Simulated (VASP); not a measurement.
The input files of a VASP run:

File KPOINTS:
```
Automatic
0
G
 16 16 16
```

### INCAR
```
LASPH = T
ALGO = Normal   ! blocked Davidson
LWAVE = F
ISIF = 2
ISMEAR = 1   ! Methfessel-Paxton
PREC = Accurate
EDIFF = 1E-7
SIGMA = 0.1
LCHARG = F
LMAXMIX = 4   ! l cut-off of mixed one-centre charges
SYSTEM = V
ENCUT = 480   ! plane-wave cut-off (eV)
LREAL = F   ! projection in real space or not
NELM = 100
GGA = PE
```

POSCAR:
```
V
1
   -1.4939674686     1.4715579566     1.4715579566
    1.4939674686    -1.4715579566     1.4715579566
    1.4939674686     1.4715579566    -1.4715579566
V
1
Direct
  0.0000000000   0.0000000000   0.0000000000
```

POTCAR, in this order: V_sv (PBE.64 set). Program: vasp_std.

**Question.** Translate this PBE calculation to Quantum ESPRESSO's pw.x.

**Answer.** One equivalent input (not run):
```
&CONTROL
  calculation = 'scf'
  pseudo_dir = './pseudo'
  outdir = './out'
  tprnfor = .true.
  tstress = .true.
/
&SYSTEM
  ibrav = 0
  nat = 1
  ntyp = 1
  ecutwfc = 84
  occupations = 'smearing'
  smearing = 'methfessel-paxton'
  degauss = 0.00735
  input_dft = 'pbe'
/
&ELECTRONS
  conv_thr = 7.3e-09
  electron_maxstep = 100
/
ATOMIC_SPECIES
  V 50.941 V.upf
CELL_PARAMETERS angstrom
    -1.4939675    1.4715580    1.4715580
     1.4939675   -1.4715580    1.4715580
     1.4939675    1.4715580   -1.4715580
ATOMIC_POSITIONS crystal
  V    0.0000000  0.0000000  0.0000000
K_POINTS automatic
  16 16 16 0 0 0
```
Limits of the translation: the potentials are each code's own (VASP's PAW set, PseudoDojo norm-conserving files in pw.x), so ENCUT and ecutwfc are chosen apart and not converted; conv_thr bounds pw.x's estimated SCF error, while EDIFF bounds the energy change between steps.

The compound is V in the bcc structure. This cell was strained or had an atom moved on purpose.
